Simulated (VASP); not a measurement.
# IrS (Amm2) in VASP: vibrations by perturbation theory with PBEsol

Aim: the vibrations by perturbation theory of IrS with PBEsol.

Program: VASP 6.6.1. These are calculated values, not measurements. Logs are shortened: lines on timing, memory, paths and dates and some standing lists are left out, and cuts for length are marked.

## (1) The cell of the first run

It takes space group Amm2 (No. 38, orthorhombic). The conventional cell has a = 10.302 Å, b = 3.387 Å, c = 7.117 Å, α = 90.00°, β = 90.00°, γ = 90.00°. Within 3.0 Å of Ir (site symmetry m) lie 6 S at 2.28 to 2.97 Å and 2 Ir at 2.68 to 2.73 Å. Ir (site symmetry m) has 5 S at 2.27 to 2.58 Å and 2 Ir at 2.59 to 2.68 Å within 3.0 Å. S (site symmetry m) has 5 Ir at 2.27 to 2.55 Å within 3.0 Å. Within 3.2 Å of S (site symmetry mm2) lie 6 Ir at 2.36 to 2.97 Å and 4 S at 3.17 Å. Within 3.4 Å of S (site symmetry mm2) lie 6 Ir at 2.51 to 2.58 Å and 4 S at 3.29 to 3.39 Å.

## (2) Vibrations by perturbation theory, PBEsol

File INCAR:

```
ALGO     = Normal         # electronic algorithm
EDIFF    = 1E-8           # SCF threshold, eV
ENCUT    = 520            # plane-wave cutoff, eV
GGA      = PS             # functional
IBRION   = 8              # ionic algorithm
ISIF     = 2              # what is computed and relaxed
ISMEAR   = 1              # smearing method
KPAR     = 8            
LASPH    = True           # aspherical terms in the spheres
LCHARG   = False          # write CHGCAR
LREAL    = False          # projectors in reciprocal space
LWAVE    = False          # write WAVECAR
NBANDS   = 40             # bands
NELM     = 100            # most SCF steps
NSW      = 1              # ionic steps
PREC     = Accurate       # precision mode
SIGMA    = 0.2            # smearing width, eV
```

File KPOINTS:

```
k-points
0
Gamma
  4 12 12
```

File POSCAR:

```
IrS
1.0
   10.3023780696      0.0000000000      0.0000000000
    0.0000000000      1.6934565072      3.5584564387
    0.0000000000     -1.6934565072      3.5584564387
Ir S
4 4
Direct
    0.3674539593      0.9324341807      0.9324341807
    0.8743458321      0.0712653316      0.0712653316
    0.6325460407      0.9324341807      0.9324341807
    0.1256541679      0.0712653316      0.0712653316
    0.7383642759      0.6516489015      0.6516489015
    0.2616357241      0.6516489015      0.6516489015
    0.5000000000      0.3036673427      0.3036673427
    0.0000000000      0.3856358298      0.3856358298
```

Potentials or basis: VASP PAW PBE potentials, release 64 (Ir, S).

Command:

```
cat potpaw_PBE.64/Ir/POTCAR potpaw_PBE.64/S/POTCAR > POTCAR
mpirun -np 8 vasp_std > vasp.out
```

OUTCAR:

```text
EDIFF = 1E-8
   ENCUT = 520
   GGA = PS
   IBRION = 8
   ISIF = 2
   ISMEAR = 1
   LASPH = True
   LREAL = False
   NELM = 100
   NSW = 1
   PREC = Accurate

 ion  position               nearest neighbor table
   1  0.367  0.932  0.932-   6 2.28   7 2.36   7 2.36   6 2.55   6 2.55   4 2.68   3 2.73   7 2.97

   2  0.874  0.071  0.071-   5 2.27   5 2.27   8 2.51   8 2.51   8 2.58   4 2.59   3 2.68
   3  0.633  0.932  0.932-   5 2.28   7 2.36   7 2.36   5 2.55   5 2.55   2 2.68   1 2.73   7 2.97

   4  0.126  0.071  0.071-   6 2.27   6 2.27   8 2.51   8 2.51   8 2.58   2 2.59   1 2.68
   5  0.738  0.652  0.652-   2 2.27   2 2.27   3 2.28   3 2.55   3 2.55
   6  0.262  0.652  0.652-   4 2.27   4 2.27   1 2.28   1 2.55   1 2.55
   7  0.500  0.304  0.304-   1 2.36   3 2.36   1 2.36   3 2.36   1 2.97   3 2.97
   8  0.000  0.386  0.386-   2 2.51   4 2.51   2 2.51   4 2.51   2 2.58   4 2.58

  LATTYP: Found a base centered orthorhombic cell.
 ALAT       =     3.3869130144
 B/A-ratio  =     2.1012978034
 C/A-ratio  =     3.0418195052

  Lattice vectors:

 A1 = (   0.0000000000,   1.6934565072,  -3.5584564387)
 A2 = (   0.0000000000,   1.6934565072,   3.5584564387)
 A3 = (  10.3023780696,   0.0000000000,   0.0000000000)

Analysis of symmetry for initial positions (statically):
=====================================================================
 Subroutine PRICEL returns:
 Original cell was already a primitive cell.

 Routine SETGRP: Setting up the symmetry group for a
 base centered orthorhombic supercell.

 Subroutine GETGRP returns: Found  4 space group operations
 (whereof  4 operations were pure point group operations)
 out of a pool of  8 trial point group operations.

The static configuration has the point symmetry C_2v.

Analysis of symmetry for dynamics (positions and initial velocities):
=====================================================================
 Subroutine PRICEL returns:
 Original cell was already a primitive cell.

[... 1273 lines left out ...]
     0.00000  6.60814  0.00000
     0.00000  0.00000  3.75903

 INTERNAL STRAIN TENSOR FOR ION    8 for displacements in x,y,z  (eV/Angst):
          X           Y           Z          XY          YZ          ZX
  --------------------------------------------------------------------------------
  x     0.00000     0.00000     0.00000     0.00000     0.00000     5.80965
  y     0.00000     0.00000     0.00000     0.00000     7.07916     0.00000
  z     5.03382     6.60814     3.75903     0.00000     0.00000     0.00000

 SECOND DERIVATIVES (NOT SYMMETRIZED)
 ------------------------------------
               1X          1Y          1Z          2X          2Y          2Z          3X          3Y          3Z          4X          4Y          4Z          5X          5Y          5Z          6X          6Y          6Z          7X          7Y          7Z          8X          8Y          8Z
  1X   -15.450500    0.000000    0.658697    0.540663    0.000000    0.116345    6.593829    0.000000   -0.056724    5.104841    0.000000   -2.477580   -0.085403    0.000000   -0.024186    1.757042    0.000000    2.850081    1.504279    0.000000   -1.915438    0.035249    0.000000    0.848804
  1Y     0.000000   -4.509648    0.000000    0.000000    0.227386    0.000000    0.000000   -1.233888    0.000000    0.000000   -0.218593    0.000000    0.000000   -0.175988    0.000000    0.000000    0.414508    0.000000    0.000000    5.519601    0.000000    0.000000   -0.023377    0.000000
  1Z     0.597941    0.000000  -10.586627    0.272418    0.000000    0.398324    0.032476    0.000000   -1.221310   -2.528504    0.000000    1.894904    0.081271    0.000000   -0.685361    4.032193    0.000000    7.240086   -2.487843    0.000000    3.248023    0.000049    0.000000   -0.288038
  2X     0.523588    0.000000    0.272405  -19.292504    0.000000    0.906201    5.105361    0.000000    2.540320    7.003521    0.000000    0.604175    5.437953    0.000000   -3.480754    0.779499    0.000000   -0.276027    0.649183    0.000000    0.131036   -0.206600    0.000000   -0.697356
  2Y     0.000000    0.218082    0.000000    0.000000  -12.282090    0.000000    0.000000   -0.216663    0.000000    0.000000    0.202043    0.000000    0.000000   10.215384    0.000000    0.000000   -0.309503    0.000000    0.000000   -0.341422    0.000000    0.000000    2.514168    0.000000
  2Z     0.106621    0.000000    0.400849    0.932252    0.000000   -5.040149    2.468403    0.000000    1.896742   -0.611408    0.000000   -2.975611   -3.017515    0.000000    3.377694   -0.034535    0.000000    0.023164   -0.117579    0.000000   -0.354861    0.273761    0.000000    2.672173
  3X     6.593829    0.000000    0.056724    5.104841    0.000000    2.477580  -15.450500    0.000000   -0.658697    0.540663    0.000000   -0.116345    1.757042    0.000000   -2.850081   -0.085403    0.000000    0.024186    1.504279    0.000000    1.915438    0.035249    0.000000   -0.848804
  3Y     0.000000   -1.233888    0.000000    0.000000   -0.218593    0.000000    0.000000   -4.509648    0.000000    0.000000    0.227386    0.000000    0.000000    0.414508    0.000000    0.000000   -0.175988    0.000000    0.000000    5.519601    0.000000    0.000000   -0.023377    0.000000
  3Z    -0.032476    0.000000   -1.221310    2.528504    0.000000    1.894904   -0.597941    0.000000  -10.586627   -0.272418    0.000000    0.398324   -4.032193    0.000000    7.240086   -0.081271    0.000000   -0.685361    2.487843    0.000000    3.248023   -0.000049    0.000000   -0.288038
  4X     5.105361    0.000000   -2.540320    7.003521    0.000000   -0.604175    0.523588    0.000000   -0.272405  -19.292504    0.000000   -0.906201    0.779499    0.000000    0.276027    5.437953    0.000000    3.480754    0.649183    0.000000   -0.131036   -0.206600    0.000000    0.697356
  4Y     0.000000   -0.216663    0.000000    0.000000    0.202043    0.000000    0.000000    0.218082    0.000000    0.000000  -12.282090    0.000000    0.000000   -0.309503    0.000000    0.000000   10.215384    0.000000    0.000000   -0.341422    0.000000    0.000000    2.514168    0.000000
  4Z    -2.468403    0.000000    1.896742    0.611408    0.000000   -2.975611   -0.106621    0.000000    0.400849   -0.932252    0.000000   -5.040149    0.034535    0.000000    0.023164    3.017515    0.000000    3.377694    0.117579    0.000000   -0.354861   -0.273761    0.000000    2.672173
  5X    -0.065193    0.000000    0.064013    5.429448    0.000000   -3.011421    1.776879    0.000000   -4.010238    0.773147    0.000000    0.037623  -13.017087    0.000000    7.150635    0.303498    0.000000   -0.007474    2.430159    0.000000   -0.117538    2.369149    0.000000   -0.105600
  5Y     0.000000   -0.172898    0.000000    0.000000   10.210152    0.000000    0.000000    0.410665    0.000000    0.000000   -0.307637    0.000000    0.000000  -11.293041    0.000000    0.000000    0.024038    0.000000    0.000000    0.495556    0.000000    0.000000    0.633166    0.000000
  5Z    -0.021639    0.000000   -0.693955   -3.486093    0.000000    3.378669   -2.873782    0.000000    7.230591    0.275680    0.000000    0.028156    7.164034    0.000000  -11.363533    0.014228    0.000000    0.117495   -0.069356    0.000000    0.997055   -1.003071    0.000000    0.305523
  6X     1.776879    0.000000    4.010238    0.773147    0.000000   -0.037623   -0.065193    0.000000   -0.064013    5.429448    0.000000    3.011421    0.303498    0.000000    0.007474  -13.017087    0.000000   -7.150635    2.430159    0.000000    0.117538    2.369149    0.000000    0.105600
  6Y     0.000000    0.410665    0.000000    0.000000   -0.307637    0.000000    0.000000   -0.172898    0.000000    0.000000   10.210152    0.000000    0.000000    0.024038    0.000000    0.000000  -11.293041    0.000000    0.000000    0.495556    0.000000    0.000000    0.633166    0.000000
  6Z     2.873782    0.000000    7.230591   -0.275680    0.000000    0.028156    0.021639    0.000000   -0.693955    3.486093    0.000000    3.378669   -0.014228    0.000000    0.117495   -7.164034    0.000000  -11.363533    0.069356    0.000000    0.997055    1.003071    0.000000    0.305523
  7X     1.462740    0.000000   -2.508471    0.656935    0.000000   -0.128111    1.462740    0.000000    2.508471    0.656935    0.000000    0.128111    2.459649    0.000000   -0.077410    2.459649    0.000000    0.077410   -9.041245    0.000000    0.000000   -0.117401    0.000000    0.000000
  7Y     0.000000    5.518383    0.000000    0.000000   -0.344209    0.000000    0.000000    5.518383    0.000000    0.000000   -0.344209    0.000000    0.000000    0.496608    0.000000    0.000000    0.496608    0.000000    0.000000  -11.328420    0.000000    0.000000   -0.013144    0.000000
  7Z    -1.909317    0.000000    3.238028    0.129459    0.000000   -0.348643    1.909317    0.000000    3.238028   -0.129459    0.000000   -0.348643   -0.112330    0.000000    0.994956    0.112330    0.000000    0.994956    0.000000    0.000000   -7.749798    0.000000    0.000000   -0.018884
  8X     0.042294    0.000000   -0.001868   -0.205733    0.000000    0.281769    0.042294    0.000000    0.001868   -0.205733    0.000000   -0.281769    2.369277    0.000000   -1.004589    2.369277    0.000000    1.004589   -0.118587    0.000000    0.000000   -4.293088    0.000000    0.000000
  8Y     0.000000   -0.022351    0.000000    0.000000    2.512474    0.000000    0.000000   -0.022351    0.000000    0.000000    2.512474    0.000000    0.000000    0.633563    0.000000    0.000000    0.633563    0.000000    0.000000   -0.014449    0.000000    0.000000   -6.232921    0.000000
  8Z     0.846011    0.000000   -0.287878   -0.718318    0.000000    2.671894   -0.846011    0.000000   -0.287878    0.718318    0.000000    2.671894   -0.102179    0.000000    0.309647    0.102179    0.000000    0.309647    0.000000    0.000000   -0.018552    0.000000    0.000000   -5.368775

 Eigenvectors and eigenvalues of the dynamical matrix
 ----------------------------------------------------

   1 f  =   12.892493 THz    81.005923 2PiTHz  430.047281 cm-1    53.319043 meV
             X         Y         Z           dx          dy          dz
      3.785650  0.000000  6.636053     0.031661    0.000000    0.121122
      9.007841  0.000000  0.507189     0.091488    0.000000   -0.056267
      6.516728  0.000000  6.636053     0.031661    0.000000   -0.121122
      1.294537  0.000000  0.507189     0.091488   -0.000000    0.056267
      7.606908  0.000000  4.637728    -0.500280    0.000000    0.427600
      2.695470  0.000000  4.637728    -0.500280    0.000000   -0.427600
      5.151189  0.000000  2.161174     0.210348   -0.000000    0.000000
      0.000000  0.000000  2.744537     0.187331   -0.000000    0.000000
[... 243 lines left out ...]
  24 f/i=    1.563241 THz     9.822130 2PiTHz   52.144091 cm-1     6.465040 meV
             X         Y         Z           dx          dy          dz
      3.785650  0.000000  6.636053    -0.002014   -0.000000    0.430396
      9.007841  0.000000  0.507189     0.009209    0.000000   -0.524938
      6.516728  0.000000  6.636053    -0.002014   -0.000000   -0.430396
      1.294537  0.000000  0.507189     0.009209    0.000000    0.524938
      7.606908  0.000000  4.637728    -0.000035    0.000000   -0.184024
      2.695470  0.000000  4.637728    -0.000035    0.000000    0.184024
      5.151189  0.000000  2.161174    -0.085765   -0.000000   -0.000000
      0.000000  0.000000  2.744537     0.056000    0.000000   -0.000000

--------------------------------------------------------------------------------------------------------

 ELASTIC MODULI CONTR FROM IONIC RELAXATION (kBar)
 Direction    XX          YY          ZZ          XY          YZ          ZX
 --------------------------------------------------------------------------------
 XX        -226.0088   -216.4035     -7.5364     -0.0000      0.0000      0.0000
 YY        -216.4035   -598.1292   -219.8284      0.0000     -0.0000     -0.0000
 ZZ          -7.5364   -219.8284   -777.9360     -0.0000     -0.0000     -0.0000
 XY          -0.0000      0.0000     -0.0000   -654.8485      0.0000      0.0000
 YZ           0.0000     -0.0000     -0.0000      0.0000   -680.3708     -0.0000
 ZX           0.0000     -0.0000      0.0000      0.0000     -0.0000  -2626.5917
 --------------------------------------------------------------------------------
```

It took 1.9 h on 8 MPI ranks of AMD EPYC 7R43 (Zen 3), shared host; peak memory 2.4 GiB.

What came out:

```
Highest phonon frequency at Γ, LO-TO splitting left out : 430 cm⁻¹
Most unstable mode                                      : 52i cm⁻¹
```

Phonon frequencies in cm⁻¹ (negative: imaginary):
| q point | frequencies |
| --- | --- |
| (0.000, 0.000, 0.000) | -52 0 0 0 28 57 68 70 100 142 147 164 198 210 219 227 238 272 287 316 332 335 419 430 |

Caveat: the cell stands under pressure or tension, which shifts response properties; some modes are imaginary; spin-orbit coupling is left out, which moves the levels of the heavy elements.
